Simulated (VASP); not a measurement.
# RbAgS2 (Amm2) in VASP: relaxation of the atoms with RPBE

Aim: the relaxation of the atoms of RbAgS2 with RPBE.

Program: VASP 6.6.1. These are calculated values, not measurements. Logs are shortened: lines on timing, memory, paths and dates and some standing lists are left out, and cuts for length are marked.

**1. The structure**

Symmetry: Amm2, No. 38, orthorhombic system. The conventional cell has a = 4.374 Å, b = 5.537 Å, c = 7.379 Å, α = 90.00°, β = 90.00°, γ = 90.00°. Around Rb (site symmetry mm2) lie 8 S at 3.24 to 3.26 Å and 6 Ag at 3.58 to 3.63 Å. Ag (site symmetry mm2) has 4 S at 2.38 to 2.43 Å as nearest neighbours. S (site symmetry m) has 1 S at 1.71 Å as nearest neighbours.

The cell was built by a generator and needn't be a form met in nature.

**2. Relaxation of the atoms, RPBE**

INCAR reads:

```
SYSTEM = RbAgS2
ALGO     = Normal         ! electronic algorithm
EDIFF    = 1E-6           ! SCF threshold, eV
EDIFFG   = -0.01          ! ionic threshold
ENCUT    = 520            ! plane-wave cutoff, eV
GGA      = RP             ! functional
IBRION   = 2              ! ionic algorithm
ISIF     = 2              ! what is computed and relaxed
ISMEAR   = 0              ! smearing method
LASPH    = .TRUE.         ! aspherical terms in the spheres
LCHARG   = .FALSE.        ! write CHGCAR
LREAL    = .FALSE.        ! projectors in reciprocal space
LWAVE    = .FALSE.        ! write WAVECAR
NELM     = 100            ! most SCF steps
NSW      = 40             ! ionic steps
PREC     = Accurate       ! precision mode
SIGMA    = 0.05           ! smearing width, eV
```

KPOINTS reads:

```
k-points
0
G
  6 6 6
  0 0 0
```

POSCAR reads:

```
RbAgS2
1.0
    4.3743746700      0.0000000000      0.0000000000
    0.0000000000      2.7684514500      3.6895026600
    0.0000000000     -2.7684514500      3.6895026600
Rb Ag S
1 1 2
Direct
    0.0000000000      0.9987024100      0.9987024100
    0.5000000000      0.6146306400      0.6146306400
    0.5000000000      0.1516903600      0.4599756300
    0.5000000000      0.4599756300      0.1516903600
```

Potentials or basis: VASP PAW PBE potentials, release 64 (Rb_sv, Ag, S).

On the command line:

```sh
$ cat potpaw_PBE.64/Rb_sv/POTCAR potpaw_PBE.64/Ag/POTCAR potpaw_PBE.64/S/POTCAR > POTCAR
$ mpirun -np 1 vasp_std > vasp.out
```

OUTCAR:

```text
SYSTEM = RbAgS2
   EDIFF = 1E-6
   EDIFFG = -0.01
   ENCUT = 520
   GGA = RP
   IBRION = 2
   ISIF = 2
   ISMEAR = 0
   LASPH = .TRUE.
   LREAL = .FALSE.
   NELM = 100
   NSW = 40
   PREC = Accurate

 ion  position               nearest neighbor table
   1  0.000  0.999  0.999-   3 3.24   4 3.24   3 3.24   4 3.24   3 3.26   4 3.26   3 3.26   4 3.26
                             2 3.58   2 3.58   2 3.63   2 3.63   2 3.63   2 3.63
   2  0.500  0.615  0.615-   3 2.38   4 2.38   3 2.43   4 2.43   1 3.58   1 3.58   1 3.63   1 3.63
                             1 3.63   1 3.63
   3  0.500  0.152  0.460-   4 1.71   2 2.38   2 2.43   1 3.24   1 3.24   1 3.26   1 3.26
   4  0.500  0.460  0.152-   3 1.71   2 2.38   2 2.43   1 3.24   1 3.24   1 3.26   1 3.26

  LATTYP: Found a base centered orthorhombic cell.
 ALAT       =     5.5369029000
 B/A-ratio  =     1.3326954533
 C/A-ratio  =     0.7900399825

  Lattice vectors:

 A1 = (   0.0000000000,   2.7684514500,  -3.6895026600)
 A2 = (   0.0000000000,   2.7684514500,   3.6895026600)
 A3 = (   4.3743746700,   0.0000000000,   0.0000000000)

Analysis of symmetry for initial positions (statically):
=====================================================================
 Subroutine PRICEL returns:
 Original cell was already a primitive cell.

 Routine SETGRP: Setting up the symmetry group for a
 base centered orthorhombic supercell.

 Subroutine GETGRP returns: Found  4 space group operations
 (whereof  4 operations were pure point group operations)
 out of a pool of  8 trial point group operations.

The static configuration has the point symmetry C_2v.

Analysis of symmetry for dynamics (positions and initial velocities):
=====================================================================
 Subroutine PRICEL returns:
 Original cell was already a primitive cell.

 Routine SETGRP: Setting up the symmetry group for a
 base centered orthorhombic supercell.

 Subroutine GETGRP returns: Found  4 space group operations
 (whereof  4 operations were pure point group operations)
 out of a pool of  8 trial point group operations.

The dynamic configuration has the point symmetry C_2v.

 Subroutine INISYM returns: Found  4 space group operations
 (whereof  4 operations are pure point group operations),
 and found     1 'primitive' translations

----------------------------------------------------------------------------------------

                                     Primitive cell

  volume of cell :      89.3616

  direct lattice vectors                    reciprocal lattice vectors
     4.374374670  0.000000000  0.000000000     0.228604104  0.000000000  0.000000000
     0.000000000  2.768451450  3.689502660     0.000000000  0.180606382  0.135519620
     0.000000000 -2.768451450  3.689502660     0.000000000 -0.180606382  0.135519620

  length of vectors
     4.374374670  4.612673120  4.612673120     0.228604104  0.225796884  0.225796884

  position of ions in fractional coordinates (direct lattice)
     0.000000000  0.998702410  0.998702410
     0.500000000  0.614630640  0.614630640
     0.500000000  0.151690360  0.459975630
     0.500000000  0.459975630  0.151690360

  ion indices of the primitive-cell ions
   primitive index   ion index
                 1           1
                 2           2
                 3           3
                 4           4

----------------------------------------------------------------------------------------

 KPOINTS: k-points

Automatic generation of k-mesh.
 Grid dimensions read from file:
 generate k-points for:    6    6    6

 Generating k-lattice:

  Cartesian coordinates                     Fractional coordinates (reciprocal lattice)
     0.038100684  0.000000000  0.000000000     0.166666667  0.000000000  0.000000000
     0.000000000  0.030101064  0.022586603     0.000000000  0.166666667  0.000000000
     0.000000000 -0.030101064  0.022586603     0.000000000  0.000000000  0.166666667

  Length of vectors
     0.038100684  0.037632814  0.037632814

  Shift w.r.t. Gamma in fractional coordinates (k-lattice)
     0.000000000  0.000000000  0.000000000

 Subroutine IBZKPT returns following result:
 ===========================================

 Found     52 irreducible k-points:

 Following reciprocal coordinates:
            Coordinates               Weight
  0.000000  0.000000  0.000000      1.000000
  0.166667  0.000000  0.000000      2.000000
  0.333333  0.000000  0.000000      2.000000
  0.500000  0.000000  0.000000      1.000000
  0.000000  0.166667  0.000000      4.000000
  0.166667  0.166667  0.000000      8.000000
[... 16 lines left out ...]
  0.333333  0.333333  0.166667      8.000000
  0.500000  0.333333  0.166667      4.000000
 [... further k-points ...]
   k-points           NKPTS =     52   k-points in BZ     NKDIM =     52   number of bands    NBANDS=     20
   number of dos      NEDOS =    301   number of ions     NIONS =      4
   total plane-waves  NPLWV =  46656
   dimension x,y,z NGX =    36 NGY =   36 NGZ =   36
   dimension x,y,z NGXF=    72 NGYF=   72 NGZF=   72
   ions per type =               1   1   2
   NGX,Y,Z   is equivalent  to a cutoff of  13.68, 12.97, 12.97 a.u.
   NGXF,Y,Z  is equivalent  to a cutoff of  27.36, 25.95, 25.95 a.u.
 SYSTEM =  RbAgS2
   PREC   = accura    normal or accurate (medium, high low for compatibility)
   ISTART =      0    job   : 0-new  1-cont  2-samecut
   ICHARG =      2    charge: 1-file 2-atom 10-const
   ISPIN  =      1    spin polarized calculation?
   LNONCOLLINEAR =      F non collinear calculations
   LSORBIT =      F    spin-orbit coupling
   LASPH  =      T    aspherical Exc in radial PAW
   ENCUT  =  520.0 eV  38.22 Ry    6.18 a.u.   8.13  8.58  8.58*2*pi/ulx,y,z
   NELM   =    100;   NELMIN=  2; NELMDL= -5     # of ELM steps
   EDIFF  = 0.1E-05   stopping-criterion for ELM
   LREAL  =      F    real-space projection
   EDIFFG = -.1E-01   stopping-criterion for IOM
   NSW    =     40    number of steps for IOM
   IBRION =      2    ionic relax: 0-MD 1-quasi-New 2-CG
   NFREE  =      1    steps in history (QN), initial steepest desc. (CG)
   ISIF   =      2    stress and relaxation
   ISYM   =      2    0-nonsym 1-usesym 2-fastsym
   POTIM  = 0.5000    time-step for ionic-motion
   TEBEG  =    0.0;   TEEND  =   0.0 temperature during run
   PSTRESS=    0.0 pullay stress
   NELECT =      32.0000    total number of electrons
   NUPDOWN=      -1.0000    fix difference up-down
   EMIN   =  10.00;   EMAX   =-10.00  energy-range for DOS
   EFERMI =   0.00;   METHOD = LEGACY
   ISMEAR =     0;   SIGMA  =   0.05  broadening in eV -4-tet -1-fermi 0-gaus
   EFERMI_NEDOS =   21; number of points for ismear=-14 and -15
   IALGO  =     38    algorithm
   IMIX   =      4    mixing-type and parameters
     AMIX     =   0.40;   BMIX     =  1.00
     AMIX_MAG =   1.60;   BMIX_MAG =  1.00
  volume/ion in A,a.u.               =      22.34       150.76
  Fermi-wavevector in a.u.,A,eV,Ry     =   1.162540  2.196882 18.388265  1.351499
  Thomas-Fermi vector in A             =   2.299100
   LORBIT       =      0    0 simple, 1 ext, 2 COOP (PROOUT), +10 PAW based schemes
   GGA     = RP    functional components
   LHFCALC =     F    Hartree Fock is set to
   AEXX    =    0.0000 exact exchange contribution
   IVDW    =     0    specifies the selected vdW correction
   LEPSILON=     F    determine dielectric tensor
   LRPA    =     F    only Hartree local field effects (RPA)
 conjugate gradient relaxation of ions
 non-spin polarized calculation
 Gauss-broadening in eV      SIGMA  =   0.05
  energy-cutoff  :      520.00
  volume of cell :       89.36
 maximum number of plane-waves:      2460
 NGX is ok and might be reduce to    36
   NGX = 17   NGY = 17   NGZ = 17

--------------------------------------- Ionic step        1  -------------------------------------------

 number of electron      32.0000003 magnetization

 Free energy of the ion-electron system (eV)
  ---------------------------------------------------
  ext. energy  EPLUGINS =         0.00000000
  ---------------------------------------------------
  free energy    TOTEN  =        -8.73033208 eV

  energy without entropy =       -8.73029282  energy(sigma->0) =       -8.73031245

------------------------ aborting loop because EDIFF is reached ----------------------------------------

  FORCE on cell =-STRESS in cart. coord.  units (eV):
  Direction    XX          YY          ZZ          XY          YZ          ZX
  --------------------------------------------------------------------------------------
  -------------------------------------------------------------------------------------
  Total        4.2647495     30.3405280     13.0948110      0.0000000      0.0000000      0.0000000
  in kB       76.4633628    543.9800880    234.7789219      0.0000000      0.0000000      0.0000000
  external PRESSURE =     285.0741242 kB  Pullay stress =       0.0000000 kB
[... 95 lines left out ...]
  FREE ENERGIE OF THE ION-ELECTRON SYSTEM (eV)
  ---------------------------------------------------
  free  energy   TOTEN  =       -10.6021718283 eV

  energy  without entropy=      -10.5996230272  energy(sigma->0) =      -10.60089743

[... ionic steps 4 to 28 ...]

--------------------------------------- Ionic step       29  -------------------------------------------

 number of electron      32.0000005 magnetization

------------------------ aborting loop because EDIFF is reached ----------------------------------------

  FORCE on cell =-STRESS in cart. coord.  units (eV):
  Direction    XX          YY          ZZ          XY          YZ          ZX
  --------------------------------------------------------------------------------------
  -------------------------------------------------------------------------------------
  Total        5.8035455      9.6498360     12.9781830      0.0000000      0.0000000      0.0000000
  in kB      104.0526786    173.0134241    232.6878804      0.0000000      0.0000000      0.0000000
  external PRESSURE =     169.9179944 kB  Pullay stress =       0.0000000 kB
[... 61 lines left out ...]
  energy  without entropy=      -10.9068821438  energy(sigma->0) =      -10.90745539

--------------------------------------- Ionic step       31  -------------------------------------------

 number of electron      32.0000005 magnetization

 Free energy of the ion-electron system (eV)
  ---------------------------------------------------
  ext. energy  EPLUGINS =         0.00000000
  ---------------------------------------------------
  free energy    TOTEN  =       -10.90803485 eV

  energy without entropy =      -10.90688959  energy(sigma->0) =      -10.90746222

 E-fermi :   4.6742     XC(G=0):  -9.3177

 val. band max:        4.6573884577   @ k =   0.1667  -0.3333   0.3333
 cond. band min:       4.6980162125   @ k =   0.3333  -0.3333   0.3333
 fundamental gap:      0.0406277548
 Fermi energy:         4.6741847447

 k-point     1 :       0.0000    0.0000    0.0000
  band No.  band energies     occupation
      1     -21.7171      2.00000
      2     -10.3625      2.00000
      3      -7.5338      2.00000
      4      -5.9779      2.00000
      5      -5.9740      2.00000
      6      -5.9444      2.00000
[... 12 lines left out ...]
     19       8.2292      0.00000
[... 513 lines left out ...]
      4      -6.0591      2.00000
      5      -5.9444      2.00000
      6      -5.9313      2.00000
[... 12 lines left out ...]
     19       9.7425      0.00000
     20      11.3094      0.00000

 [... further k-points ...]

------------------------ aborting loop because EDIFF is reached ----------------------------------------

  FORCE on cell =-STRESS in cart. coord.  units (eV):
  Direction    XX          YY          ZZ          XY          YZ          ZX
  --------------------------------------------------------------------------------------
  -------------------------------------------------------------------------------------
  Total        5.8016492      9.6398206     12.9792682      0.0000000      0.0000000      0.0000000
  in kB      104.0186799    172.8338557    232.7073373      0.0000000      0.0000000      0.0000000
  external PRESSURE =     169.8532910 kB  Pullay stress =       0.0000000 kB
[... 19 lines left out ...]
  FREE ENERGIE OF THE ION-ELECTRON SYSTEM (eV)
  ---------------------------------------------------
  free  energy   TOTEN  =       -10.9080348471 eV

  energy  without entropy=      -10.9068895891  energy(sigma->0) =      -10.90746222

 reached required accuracy - stopping structural energy minimisation
```

Wall time 17 min (1 thread of Intel Xeon Platinum 8259CL at 2.50GHz (Skylake/Cascade Lake), shared host); peak memory 0.28 GiB.

What came out:

- Free energy: -10.9080 eV
- Energy gained by relaxing: 544.4 meV/atom
- Ionic steps: 31
- Pressure after relaxing: 17.0 GPa
- Largest force after relaxing: 0.006 eV/Å
- Band gap on the k mesh: none (metal or under the smearing width)

Forces on the atoms (eV/Å):
```
Rb   0.000  0.000  0.001
Ag   0.000  0.000 -0.006
S    0.000 -0.003  0.003
S    0.000  0.003  0.003
```

Stress tensor (GPa, compression positive):
```
10.40  0.00  0.00
 0.00 17.28  0.00
 0.00  0.00 23.27
```

The path:
```csv
step,energy change (eV),largest force (eV/Å),pressure (GPa)
1,0.0000,14.2238,28.51
2,5.0151,25.7243,50.02
3,-1.8718,2.4650,18.92
4,-1.9412,1.8784,18.76
5,-1.9737,1.1450,18.94
6,-1.9753,1.2778,18.87
7,-1.9751,1.2132,18.88
8,-2.0340,0.5428,18.48
9,-2.0445,1.1436,18.33
10,-2.0487,0.9009,18.34
11,-2.0916,0.4952,17.85
12,-2.1303,0.4087,17.43
13,-2.1373,0.5003,16.85
14,-2.1469,0.4250,17.01
15,-2.1475,0.4209,17.14
16,-2.1481,0.4223,17.08
17,-2.1610,0.3176,16.99
18,-2.1641,0.3804,16.95
19,-2.1755,0.1213,16.89
20,-2.1760,0.1307,16.89
21,-2.1771,0.0715,16.93
22,-2.1771,0.0856,16.94
23,-2.1774,0.0347,16.96
24,-2.1774,0.0359,16.96
25,-2.1775,0.0343,16.96
26,-2.1775,0.0318,16.98
27,-2.1776,0.0255,16.99
28,-2.1776,0.0221,16.99
29,-2.1777,0.0112,16.99
30,-2.1777,0.0109,16.99
31,-2.1777,0.0058,16.99
```

Final structure:
```
Rb Ag S
1.0
     4.37437    0.00000    0.00000
     0.00000    2.76845    3.68950
     0.00000   -2.76845    3.68950
Rb Ag S
1 1 2
Direct
  0.00000 0.02896 0.02896
  0.50000 0.58570 0.58570
  0.50000 0.09786 0.51247
  0.50000 0.51247 0.09786
```

Caveat: the PAW data sets were made with another functional, which shifts forces and pressure a little.
